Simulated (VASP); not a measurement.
Level of theory: LDA (Ceperley-Alder, Perdew-Zunger), VASP's LDA PAW potentials (set 64) (plane waves; VASP).

A VASP calculation is set up with these files.

POSCAR:
```
HfTe2
1
    3.8433430704    -0.0000000000     0.0000000000
   -1.9216715352     3.3284328922     0.0000000000
    0.0000000000     0.0000000000     6.4786000399
Hf Te
1 2
Direct
  0.0000000000   0.0000000000   0.0000000000
  0.3333330000   0.6666670000   0.2728846793
  0.6666670000   0.3333330000   0.7271153207
```

**INCAR**
```
LEFG = T
PREC = Accurate
ISIF = 2   # forces and stress, cell fixed
LREAL = F   # projection in real space or not
SYSTEM = HfTe2
LWAVE = F
ALGO = Normal
NELM = 100
LCHARG = T
LORBIT = 11   # lm-projected
LASPH = T   # aspherical one-centre terms
EDIFF = 1E-7   # SCF stop (eV)
ENCUT = 400   # plane-wave cut-off (eV)
LMAXMIX = 6   # l cut-off of mixed one-centre charges
NEDOS = 601   # DOS grid
ISMEAR = -5   # tetrahedra, Bloechl
```

KPOINTS:
```
Automatic mesh
0
Gamma
10 10 6
0 0 0
```

POTCAR, in this order: Hf_pv Te (LDA.64 set). Program: vasp_std.

For a metal the tetrahedron method with Blöchl corrections gives inexact stress and forces. Unless said otherwise, spin-orbit coupling is left out, though it shifts the bands of the heavy elements here.

**Question.** What does the run give for the energy per atom (σ→0), band gap (on the k-mesh)?

**Answer.** 
The energy per atom (σ→0) comes out as -6.922 eV/atom. The band gap (on the k-mesh) is none (metal, semimetal or under 0.01 eV).

OSZICAR:
```
...
DAV:  14    -0.207674092125E+02    0.23911E-06   -0.91401E-07  2608   0.643E-03    0.699E-03
DAV:  15    -0.207674029871E+02    0.62254E-05   -0.38421E-07  2592   0.268E-03    0.687E-03
DAV:  16    -0.207673960960E+02    0.68911E-05   -0.44643E-07  2531   0.283E-03    0.333E-03
DAV:  17    -0.207673967919E+02   -0.69586E-06   -0.22673E-08  1437   0.878E-04    0.261E-03
DAV:  18    -0.207673972629E+02   -0.47100E-06   -0.67449E-09  1416   0.479E-04    0.462E-04
DAV:  19    -0.207673973908E+02   -0.12793E-06   -0.16307E-09  1346   0.240E-04    0.150E-04
DAV:  20    -0.207673974350E+02   -0.44152E-07   -0.56232E-10  1346   0.138E-04
   1 F= -.20767397E+02 E0= -.20767397E+02  d E =0.000000E+00
```

The structure comes from a computed database's HfTe2 entry (P-3m1); how it stands against other phases isn't given here. It was relaxed first, which changed the volume by -15 %.
